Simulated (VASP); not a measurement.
VASP runs on V₂O₃ (space group R-3c) share one base input (PBE GGA + U (Dudarev), plane waves, VASP's PBE PAW potentials (set 64)) and change the settings named in each case.

### INCAR
```
# general
SYSTEM   = V2O3
PREC     = Accurate
ENCUT    = 400
LREAL    = F   # projection in real space or not
LASPH    = T

# electronic loop
EDIFF    = 1E-6
NELM     = 100   # most electronic steps
ALGO     = Normal   # blocked Davidson
LMAXMIX  = 4

# smearing
ISMEAR   = 0   # Gaussian
SIGMA    = 0.05

# functional
GGA      = PE   # PBE

# spin
ISPIN    = 2   # spin-polarised
MAGMOM   = 4*2.0 6*0.0

# DFT+U
LDAU     = T
LDAUTYPE = 2
LDAUL    = 2 -1
LDAUU    = 3.25 0
LDAUJ    = 0 0

# ions
ISIF     = 2

# output
LWAVE    = F
LCHARG   = F
LORBIT   = 11   # lm-projected
```

**KPOINTS**
```
Automatic mesh
0
Gamma
4 4 4
0 0 0
```

### POSCAR
```
V2O3
1.0
  2.4248290000   1.3999760000   4.4125070000
 -2.4248290000   1.3999760000   4.4125070000
  0.0000000000  -2.7999510000   4.4125070000
V O
4 6
Cartesian
 -0.0000000000   0.0000003522   4.6617253954
  0.0000000000   0.0000001478   1.9570351046
 -0.0000000000   0.0000006478   8.5757956046
 -0.0000000000   0.0000008522  11.2804858954
 -0.9403486862   1.3999762500   7.7218872500
 -0.7422401569  -1.5143530953   7.7218872500
  1.6825888431   0.1143785953   7.7218872500
  0.9403486862  -1.3999752500   5.5156337500
  0.7422401569   1.5143540953   5.5156337500
 -1.6825888431  -0.1143775953   5.5156337500
```

POTCAR, in this order: V_sv O (PBE.64 set). Program: vasp_std.

```tsv
change	E(σ→0) (eV/atom)	pressure (GPa)	gap on the mesh (eV)
base run	-7.7621	44.60	0.00
ENCUT = 160	-5.0562	-735.17	0.08
ENCUT = 200	-7.7173	-258.88	0.00
ENCUT = 240	-8.0084	-89.52	0.00
ENCUT = 280	-7.8591	-18.34	0.00
ENCUT = 320	-7.8263	17.00	0.00
ENCUT = 360	-7.7775	35.09	0.00
ENCUT = 460	-7.7510	50.49	0.00
ENCUT = 520	-7.7493	51.80	0.00
ENCUT = 600	-7.7513	51.50	0.00
ENCUT = 700	-7.7537	51.44	0.00
ENCUT = 800	-7.7547	51.79	0.00
```
 Energies of different potentials or functionals have different zeros.  The moments were started parallel, and other spin orders were not tried in this run. The base run's pressure lies -7.20 GPa from that at 800 eV (Pulay error).

Left out are runs that ran out of time, are held back, or changed the cell or the kind of run, fixed moments of cells without a moment, rows past the twelfth, gaps on odd meshes, pressures of charged cells and columns that move by less than the noise.

The structure was generated: V2O3 was put into an ordered model structure, which need not be its known phase. The cell was not relaxed at this level, its lattice was scaled by up to 2.5 %. A gapless solution with U can be a metastable orbital state.
